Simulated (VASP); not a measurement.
All values below come from PBE GGA, VASP's PBE PAW potentials (set 64) (plane waves; VASP).

A VASP calculation is set up with these files.

KPOINTS:
```
Regular mesh
0
Gamma
11 11 6
0 0 0
```

### POSCAR
```
Tb
1
    1.8000000000    -3.1176910000     0.0000000000
    1.8000000000     3.1176910000     0.0000000000
    0.0000000000     0.0000000000     5.6900000000
Tb
2
Direct
  0.3333330000   0.6666670000   0.2500000000
  0.6666670000   0.3333330000   0.7500000000
```

INCAR:
```
PREC = Accurate
SYSTEM = Tb
ISIF = 3
NELM = 100   # most electronic steps
ISMEAR = 1
NSW = 60   # most ionic steps
LREAL = .FALSE.
LMAXMIX = 6
ALGO = Normal   # blocked Davidson
LCHARG = .FALSE.
LWAVE = .FALSE.
EDIFFG = -0.01   # ionic stop
ENCUT = 520   # plane-wave cut-off (eV)
LASPH = .TRUE.   # aspherical one-centre terms
GGA = PE
EDIFF = 1E-6
IBRION = 2   # conjugate gradients
SIGMA = 0.1   # width (eV)
```

POTCAR, in this order: Tb_3 (PBE.64 set). Program: vasp_std.

Output of the run:

### OSZICAR
```
       N       E                     dE             d eps       ncg     rms          rms(c)
DAV:   1     0.420820616355E+02    0.42082E+02   -0.89267E+03  1664   0.123E+03
DAV:   2    -0.692444395478E+01   -0.49007E+02   -0.47976E+02  1794   0.258E+02
DAV:   3    -0.905666244820E+01   -0.21322E+01   -0.19569E+01  2289   0.311E+01
DAV:   4    -0.910500372702E+01   -0.48341E-01   -0.47393E-01  1905   0.464E+00
DAV:   5    -0.910624320440E+01   -0.12395E-02   -0.12387E-02  2362   0.609E-01    0.236E+01
DAV:   6    -0.910786433711E+01   -0.16211E-02   -0.21875E-02  2015   0.125E+00    0.141E+01
DAV:   7    -0.911661214737E+01   -0.87478E-02   -0.40001E-02  1966   0.170E+00    0.221E-01
DAV:   8    -0.911629353611E+01    0.31861E-03   -0.21955E-03  1899   0.381E-01    0.598E-02
DAV:   9    -0.911630014208E+01   -0.66060E-05   -0.21587E-04  2049   0.116E-01    0.318E-02
DAV:  10    -0.911629381820E+01    0.63239E-05   -0.34531E-05  1909   0.435E-02    0.408E-02
DAV:  11    -0.911629472548E+01   -0.90728E-06   -0.49832E-06  1839   0.168E-02
   1 F= -.91162947E+01 E0= -.91164874E+01  d E =-.911629E+01
       N       E                     dE             d eps       ncg     rms          rms(c)
DAV:   1    -0.913741771020E+01   -0.21124E-01   -0.44313E-01  1664   0.526E+00    0.770E-01
DAV:   2    -0.912465820576E+01    0.12760E-01   -0.25452E-02  1714   0.135E+00    0.365E-01
DAV:   3    -0.911918145031E+01    0.54768E-02   -0.10499E-02  1894   0.790E-01    0.127E-01
DAV:   4    -0.911887886307E+01    0.30259E-03   -0.13863E-03  2199   0.310E-01    0.801E-02
DAV:   5    -0.911886890481E+01    0.99583E-05   -0.85268E-05  1914   0.638E-02    0.979E-03
DAV:   6    -0.911886846796E+01    0.43685E-06   -0.44329E-06  2072   0.153E-02
   2 F= -.91188685E+01 E0= -.91190769E+01  d E =-.257374E-02
       N       E                     dE             d eps       ncg     rms          rms(c)
DAV:   1    -0.911922006028E+01   -0.35116E-03   -0.78321E-03  1664   0.698E-01    0.101E-01
DAV:   2    -0.911899132860E+01    0.22873E-03   -0.44699E-04  1704   0.179E-01    0.493E-02
DAV:   3    -0.911889409903E+01    0.97230E-04   -0.19057E-04  1894   0.106E-01    0.172E-02
DAV:   4    -0.911888846084E+01    0.56382E-05   -0.23970E-05  2200   0.409E-02    0.109E-02
DAV:   5    -0.911888684020E+01    0.16206E-05   -0.14777E-06  1320   0.856E-03    0.122E-03
DAV:   6    -0.911888685594E+01   -0.15741E-07   -0.99495E-08   852   0.240E-03
   3 F= -.91188869E+01 E0= -.91191112E+01  d E =-.259213E-02
       N       E                     dE             d eps       ncg     rms          rms(c)
DAV:   1    -0.912136782388E+01   -0.24810E-02   -0.95649E-02  1664   0.228E+00    0.212E-01
DAV:   2    -0.912014072350E+01    0.12271E-02   -0.16355E-03  1954   0.349E-01    0.131E-01
DAV:   3    -0.911956781034E+01    0.57291E-03   -0.78407E-04  2039   0.223E-01    0.628E-02
DAV:   4    -0.911957338479E+01   -0.55744E-05   -0.12026E-04  2172   0.818E-02    0.351E-02
DAV:   5    -0.911957518010E+01   -0.17953E-05   -0.29257E-06  1486   0.137E-02    0.817E-03
DAV:   6    -0.911957485623E+01    0.32386E-06   -0.21330E-07   897   0.380E-03
   4 F= -.91195749E+01 E0= -.91198526E+01  d E =-.688000E-03
       N       E                     dE             d eps       ncg     rms          rms(c)
DAV:   1    -0.912136919798E+01   -0.17940E-02   -0.83303E-02  1664   0.213E+00    0.197E-01
DAV:   2    -0.912031146784E+01    0.10577E-02   -0.14214E-03  1959   0.325E-01    0.121E-01
DAV:   3    -0.911981271583E+01    0.49875E-03   -0.69558E-04  2047   0.210E-01    0.547E-02
DAV:   4    -0.911981856799E+01   -0.58522E-05   -0.10398E-04  2133   0.760E-02    0.320E-02
DAV:   5    -0.911982026800E+01   -0.17000E-05   -0.25643E-06  1405   0.130E-02    0.767E-03
DAV:   6    -0.911981994960E+01    0.31839E-06   -0.21598E-07   892   0.387E-03
   5 F= -.91198199E+01 E0= -.91202138E+01  d E =-.933094E-03
```

File OUTCAR:
```
------------------------ aborting loop because EDIFF is reached ----------------------------------------
  FORCE on cell =-STRESS in cart. coord.  units (eV):
  Direction    XX          YY          ZZ          XY          YZ          ZX
  --------------------------------------------------------------------------------------
  Total        0.0002579      0.0002579     -0.0100364      0.0000000     -0.0000000     -0.0000000
  in kB        0.0063648      0.0063648     -0.2476642      0.0000000     -0.0000000     -0.0000000
  external PRESSURE =      -0.0783115 kB  Pullay stress =       0.0000000 kB
  volume of cell :       64.93
      direct lattice vectors                 reciprocal lattice vectors
     1.821851522 -3.155538929 -0.000000000     0.274446075 -0.158451539  0.000000000
     1.821851522  3.155538929 -0.000000000     0.274446075  0.158451539  0.000000000
    -0.000000000  0.000000000  5.646900195     0.000000000  0.000000000  0.177088308
 POSITION                                       TOTAL-FORCE (eV/Angst)
 -----------------------------------------------------------------------------------
      1.82185      1.05185      1.41173         0.000000     -0.000000     -0.000000
      1.82185     -1.05185      4.23518        -0.000000      0.000000      0.000000
 -----------------------------------------------------------------------------------
    total drift:                                0.000004      0.000111     -0.000011
  FREE ENERGIE OF THE ION-ELECTRON SYSTEM (eV)
  ---------------------------------------------------
  free  energy   TOTEN  =        -9.1198199496 eV

  energy  without entropy=       -9.1210013793  energy(sigma->0) =       -9.12021376

 reached required accuracy - stopping structural energy minimisation
```
(Selected blocks of OUTCAR.)

File CONTCAR:
```
Tb
   1.00000000000000
     1.8218515215343389   -3.1555389289682343   -0.0000000000000000
     1.8218515215343389    3.1555389289682343   -0.0000000000000000
    -0.0000000000000000    0.0000000000000000    5.6469001950553475
  Tb
     2
Direct
     0.3333330000000032    0.6666669999999968    0.2500000000000000
     0.6666669999999968    0.3333330000000032    0.7500000000000000
```

**OUTCAR**
```
 val. band max:        3.2128046527   @ k =   0.4545   0.0000   0.5000

 cond. band min:       3.2225414639   @ k =   0.2727   0.0909   0.0000


 Fermi energy:         3.2147452210

 k-point     1 :       0.0000    0.0000    0.0000
  band No.  band energies     occupation
      1     -19.8173      2.00000
      2     -19.2271      2.00000
      3     -19.2271      2.00000
      4     -19.1071      2.00000
      5     -19.1071      2.00000
      6     -19.0471      2.00000
      7      -1.7374      2.00000
      8       1.0757      2.00000
      9       4.6147     -0.00000
     10       4.8846     -0.00000
     11       4.8846     -0.00000
     12       5.3469      0.00000
     13       5.5999      0.00000

 k-point     2 :       0.0909   -0.0000    0.0000
  band No.  band energies     occupation
      1     -19.7989      2.00000
      2     -19.2633      2.00000
      3     -19.2398      2.00000
      4     -19.1457      2.00000
      5     -19.1114      2.00000
      6     -19.0565      2.00000
      7      -1.5437      2.00000
      8       1.2593      2.00000
      9       4.3448     -0.00000
     10       4.4534     -0.00000
     11       5.0688     -0.00000
     12       5.3814      0.00000
     13       5.6717      0.00000

 k-point     3 :       0.1818    0.0000    0.0000
  band No.  band energies     occupation
      1     -19.7468      2.00000
      2     -19.3605      2.00000
      3     -19.2724      2.00000
      4     -19.2458      2.00000
      5     -19.1242      2.00000
      6     -19.0844      2.00000
      7      -0.9977      2.00000
      8       1.7285      2.00000
      9       3.7140     -0.00000
     10       3.8254     -0.00000
     11       4.9370     -0.00000
     12       5.4225      0.00000
     13       5.4309      0.00000

 k-point     4 :       0.2727   -0.0000    0.0000
  band No.  band energies     occupation
      1     -19.6694      2.00000
      2     -19.4881      2.00000
      3     -19.3700      2.00000
...
```

The 4f electrons are frozen in the core of the lanthanide potential, so 4f levels and their magnetism are missing. The run is also not spin-polarised. Tb is a metal: the band edges printed above are only the mesh levels on either side of the Fermi energy, not a gap.

The crystal is elemental Tb in the hcp structure. This run relaxes it. Symmetry was kept, so distortions that lower it aren't found.
